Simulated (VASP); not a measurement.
```
CELL_PARAMETERS angstrom
      3.91096     0.00000     0.00000
      0.00000     3.91096     0.00000
      0.00000     0.00000     3.91096
ATOMIC_POSITIONS crystal
  Mn 0.00000 0.00000 0.00000
  Pt 0.00000 0.50000 0.50000
  Pt 0.50000 0.00000 0.50000
  Pt 0.50000 0.50000 0.00000
```

All values below come from PBE GGA + U (Dudarev), VASP's PBE PAW potentials (set 64) (plane waves; VASP). Run with 400 eV cut-off, 7×7×7 Γ-centred mesh, first-order Methfessel-Paxton smearing of 0.10 eV, potentials Mn_pv Pt, U − J: Mn 2.00 eV.

The run has a spin-polarised start. Other spin orders were not tried in this run.

### Question
What does the run give for the cell moment, energy per atom (σ→0), pressure?

### Answer

| Quantity | Value |
|---|---|
| cell moment | 4.29 μB |
| energy per atom (σ→0) | -6.929 eV/atom |
| pressure | 5.02 GPa |

### Question
Give the moment on each site (PAW-sphere projection).

### Answer

| site | moment (μB) |
|---|---|
| Mn1 | 4.07 |
| Pt2 | 0.04 |
| Pt3 | 0.04 |
| Pt4 | 0.04 |

Total energies compare only between runs with the same potentials, cut-off and functional.

The structure comes from a computed database's MnPt3 entry (Pm-3m); how it stands against other phases isn't given here. The cell was not relaxed at this level. The run is one of a series of settings (LDAU = .TRUE., LDAUJ = 0 0, LDAUL = 2 -1, LDAUTYPE = 2, LDAUU = 2.0 0 against the base run), some of them coarse on purpose.
